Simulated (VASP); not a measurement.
## Be4TeSe3: relaxation of cell and atoms with PBE

Crystal: Be4TeSe3.

```
Be Te Se
1.0
     3.70849    0.00000    0.00000
     0.00000    3.70849    0.00000
     0.00000    0.00000    9.71561
Be Te Se
4 1 3
Cartesian
  0.0000 1.8542 1.5710
  0.0000 1.8542 8.1446
  1.8542 0.0000 1.5710
  1.8542 0.0000 8.1446
  0.0000 0.0000 4.8578
  1.8542 1.8542 2.9772
  1.8542 1.8542 6.7384
  0.0000 0.0000 0.0000
```

The cell was built by a generator and needn't be a form met in nature.

```
Program                : VASP 6.6.1
Task                   : relaxation of cell and atoms
Functional             : PBE
Potentials or basis    : VASP PAW PBE potentials, release 64 (Be, Te, Se)
Cutoff                 : 520 eV
k mesh                 : 4 × 4 × 2
Occupations            : gaussian, width 0.15 eV
Spin                   : no spin polarisation
Further INCAR settings : PREC = Normal; ALGO = Fast; EDIFF = 0.0001; IBRION = 2; EDIFFG = -0.08; NSW = 24; ISIF = 3
```

```json
{"Relaxed volume": "18.05 Å³/atom", "Relaxed cell": "a = 3.532 Å, b = 3.532 Å, c = 11.577 Å, α = 90.00°, β = 90.00°, γ = 90.00°", "Space group after relaxing (to 0.05 Å)": "P4/mmm (No. 123)", "Energy gained by relaxing": "184.9 meV/atom", "Ionic steps": "13", "Pressure after relaxing": "0.1 GPa", "Largest force after relaxing": "0.075 eV/Å", "Band gap on the k mesh": "none (metal or under the smearing width)"}
```

Forces in eV/Å, atoms in the order of the input:
```
Be   0.000  0.000 -0.033
Be   0.000  0.000  0.033
Be   0.000  0.000 -0.033
Be   0.000  0.000  0.033
Te   0.000  0.000  0.000
Se   0.000  0.000 -0.075
Se   0.000  0.000  0.075
Se   0.000  0.000  0.000
```

Stress tensor (GPa, compression positive):
```
0.00 0.00 0.00
0.00 0.00 0.00
0.00 0.00 0.41
```

Step by step:
```csv
step,energy change (eV),largest force (eV/Å),pressure (GPa),volume (Å³)
1,0.0000,2.1636,2.20,133.62
2,-0.5650,1.2203,1.16,138.07
3,-0.9261,0.6856,0.69,146.68
4,-0.9484,0.4298,0.63,144.83
5,-1.1503,0.4563,-0.74,148.11
6,-1.2921,0.4285,-2.39,153.67
7,-1.3994,0.3818,0.33,145.26
8,-1.4002,0.3871,0.09,145.90
9,-1.4568,0.2334,-0.34,144.86
10,-1.4610,0.3781,-0.46,144.45
11,-1.4681,0.0245,1.00,141.92
12,-1.4721,0.1480,0.52,142.88
13,-1.4791,0.0754,0.13,144.41
```

Final structure:
```yaml
crystal:
  lattice:
    - [3.53182, 0.00000, 0.00000]
    - [0.00000, 3.53182, 0.00000]
    - [0.00000, 0.00000, 11.57707]
  atoms:
    - { symbol: Be, position: [0.00000, 0.50000, 0.15592] }
    - { symbol: Be, position: [0.00000, 0.50000, 0.84408] }
    - { symbol: Be, position: [0.50000, 0.00000, 0.15592] }
    - { symbol: Be, position: [0.50000, 0.00000, 0.84408] }
    - { symbol: Te, position: [0.00000, 0.00000, 0.50000] }
    - { symbol: Se, position: [0.50000, 0.50000, 0.27108] }
    - { symbol: Se, position: [0.50000, 0.50000, 0.72892] }
    - { symbol: Se, position: [0.00000, 0.00000, 0.00000] }
```

Levels at points of the mesh, in eV from the Fermi level:
```tsv
k point	band 12	band 13	band 14	band 15	band 16	band 17	band 18	band 19	band 20	band 21
(0.00, 0.00, 0.00)	-2.50	-2.50	-0.55	0.50	0.85	1.62	1.62	1.62	2.39	2.39
(0.50, 0.00, 0.00)	-3.14	-2.89	-2.13	-0.78	-0.04	0.06	2.00	2.42	2.61	3.02
(0.50, 0.50, 0.00)	-5.15	-4.89	-2.32	-2.09	-2.09	-0.57	-0.27	-0.27	0.85	1.66
(0.00, 0.00, 0.50)	-2.49	-2.49	-1.41	0.55	1.40	1.40	1.49	1.62	2.36	2.42
(0.50, 0.00, 0.50)	-3.14	-2.89	-2.73	-1.38	0.48	0.86	1.95	2.51	2.64	3.01
(0.50, 0.50, 0.50)	-5.09	-4.95	-2.45	-2.18	-2.18	-0.08	-0.08	0.02	0.94	1.04
```

Wall time 83 s on 1 thread of Intel(R) Xeon(R) 6975P-C (Granite Rapids), with other jobs on the host, peak memory 0.19 GiB.

Caveat: the k mesh is coarse (spacing up to 0.42 Å⁻¹), so the values aren't converged; the relaxation stopped at a loose force limit of 0.08 eV/Å, so its end isn't a converged minimum. The run has no spin-orbit coupling, so splittings on Te are missing.
